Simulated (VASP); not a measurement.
Method: PBE GGA with D3 dispersion (zero damping), VASP's PBE PAW potentials (set 64) (plane waves; VASP).

VASP ran on this input.

### POSCAR
```
MgB2
3.05770
  0.5000000587  -0.8660253479   0.0000000000
  0.5000000587   0.8660253479   0.0000000000
  0.0000000000   0.0000000000   1.1315047545
Mg B
1 2
Cartesian
  0.0000000000   0.0000000000   0.0000000000
  0.5000000587   0.2886756933   0.5657523773
  0.5000000587  -0.2886756933   0.5657523773
```

KPOINTS:
```
k-points along high-symmetry lines
10
Line-mode
Reciprocal
  0.000000   0.000000   0.000000 ! GAMMA
  0.000000   0.500000   0.000000 ! M

  0.000000   0.500000   0.000000 ! M
 -0.333333   0.666667   0.000000 ! K

 -0.333333   0.666667   0.000000 ! K
  0.000000   0.000000   0.000000 ! GAMMA

  0.000000   0.000000   0.000000 ! GAMMA
  0.000000   0.000000   0.500000 ! A

  0.000000   0.000000   0.500000 ! A
  0.000000   0.500000   0.500000 ! L

  0.000000   0.500000   0.500000 ! L
 -0.333333   0.666667   0.500000 ! H

 -0.333333   0.666667   0.500000 ! H
  0.000000   0.000000   0.500000 ! A

  0.000000   0.500000   0.500000 ! L
  0.000000   0.500000   0.000000 ! M

 -0.333333   0.666667   0.500000 ! H
 -0.333333   0.666667   0.000000 ! K
```

### INCAR
```
# general
SYSTEM  =  MgB2
PREC    =  Accurate
ENCUT   =  520
LREAL   =  .FALSE.
LASPH   =  .TRUE.
ICHARG  =  11

# electronic loop
EDIFF   =  1E-7
NELM    =  100
ALGO    =  Normal

# smearing
ISMEAR  =  0
SIGMA   =  0.05

# functional
GGA     =  PE
IVDW    =  11

# output
LWAVE   =  .FALSE.
LCHARG  =  .FALSE.
LORBIT  =  11
```

POTCAR, in this order: Mg B (PBE.64 set). Program: vasp_std. Read from the step before: CHGCAR.

What VASP printed:

File OUTCAR:
```
 ion  position               nearest neighbor table
   1  0.000  0.000  0.000-   2 2.47   3 2.47   2 2.47   3 2.47   3 2.47   3 2.47   2 2.47   2 2.47
                             3 2.47   3 2.47   2 2.47   2 2.47
   2  0.333  0.667  0.500-   3 1.77   3 1.77   3 1.77   1 2.47   1 2.47   1 2.47   1 2.47   1 2.47
                             1 2.47
   3  0.667  0.333  0.500-   2 1.77   2 1.77   2 1.77   1 2.47   1 2.47   1 2.47   1 2.47   1 2.47
                             1 2.47
  LATTYP: Found a hexagonal cell.
 ALAT       =     3.0576999418
 C/A-ratio  =     1.1315047760
 Subroutine PRICEL returns:
 Original cell was already a primitive cell.
 Subroutine GETGRP returns: Found 24 space group operations
The static configuration has the point symmetry D_6h.
The dynamic configuration has the point symmetry D_6h.
 Subroutine INISYM returns: Found 24 space group operations
   k-points           NKPTS =     90   k-points in BZ     NKDIM =     90   number of bands    NBANDS=      8
   number of dos      NEDOS =    301   number of ions     NIONS =      3
   total plane-waves  NPLWV =  16128
   dimension x,y,z NGX =    24 NGY =   24 NGZ =   28
   dimension x,y,z NGXF=    48 NGYF=   48 NGZF=   56
   ions per type =               1   2
   PREC   = accura    normal or accurate (medium, high low for compatibility)
   ISTART =      0    job   : 0-new  1-cont  2-samecut
   ICHARG =     11    charge: 1-file 2-atom 10-const
...
```

OSZICAR:
```
       N       E                     dE             d eps       ncg     rms          rms(c)
DAV:   1     0.548829900212E+01    0.54883E+01   -0.38123E+03  1536   0.830E+02
DAV:   2    -0.141834931360E+02   -0.19672E+02   -0.18406E+02  2080   0.100E+02
DAV:   3    -0.144427243982E+02   -0.25923E+00   -0.25547E+00  1840   0.137E+01
DAV:   4    -0.144431874906E+02   -0.46309E-03   -0.46309E-03  2112   0.549E-01
DAV:   5    -0.144431883802E+02   -0.88968E-06   -0.88946E-06  1888   0.168E-02
DAV:   6    -0.144431883841E+02   -0.38523E-08   -0.44633E-08  2128   0.855E-04
   1 F= -.15044601E+02 E0= -.15043618E+02  d E =-.196757E-02
```

OUTCAR:
```
 val. band max:        6.0452087373   @ k =  -0.3333   0.6667   0.1667

 cond. band min:       6.0760446257   @ k =  -0.0370   0.0741   0.5000



 k-point     1 :       0.0000    0.0000    0.0000
  band No.  band energies     occupation
      1      -7.1050      2.00000
      2       2.6098      2.00000
      3       5.8618      2.00000
      4       5.8619      2.00000
      5       7.4129      0.00000
      6      11.8817      0.00000
      7      11.8818      0.00000
      8      13.8324      0.00000

 k-point     2 :       0.0000    0.0556    0.0000
  band No.  band energies     occupation
      1      -7.0505      2.00000
      2       2.6627      2.00000
      3       5.5740      2.00000
      4       5.7257      2.00000
      5       7.4578      0.00000
      6      11.8641      0.00000
      7      12.1288      0.00000
      8      13.9474      0.00000

 k-point     3 :       0.0000    0.1111    0.0000
  band No.  band energies     occupation
      1      -6.8873      2.00000
      2       2.8208      2.00000
      3       4.8166      2.00000
      4       5.3777      2.00000
      5       7.5996      0.00000
      6      11.7304      0.00000
      7      12.8077      0.00000
      8      14.2986      0.00000

 k-point     4 :       0.0000    0.1667    0.0000
  band No.  band energies     occupation
      1      -6.6163      2.00000
      2       3.0825      2.00000
      3       3.7903      2.00000
      4       4.9322      2.00000
      5       7.8382      0.00000
      6      11.4629      0.00000
      7      13.7979      0.00000
      8      14.1008      0.00000

 k-point     5 :       0.0000    0.2222    0.0000
  band No.  band energies     occupation
      1      -6.2388      2.00000
      2       2.6471      2.00000
      3       3.4443      2.00000
      4       4.4781      2.00000
      5       8.1604      0.00000
      6      11.1528      0.00000
      7      13.0738      0.00000
      8      15.0078      0.00000
...
```

The density is held fixed in this step, so its total energy and stress have no physical meaning. The occupations and band edges come from filling the k-points of the path alone, so the small gap between the printed edges isn't real. MgB2 is a metal with holes in the boron σ bands around Γ, which this filling wrongly shows as full.

The compound is MgB2 in the AlB2 type structure. It was relaxed first.
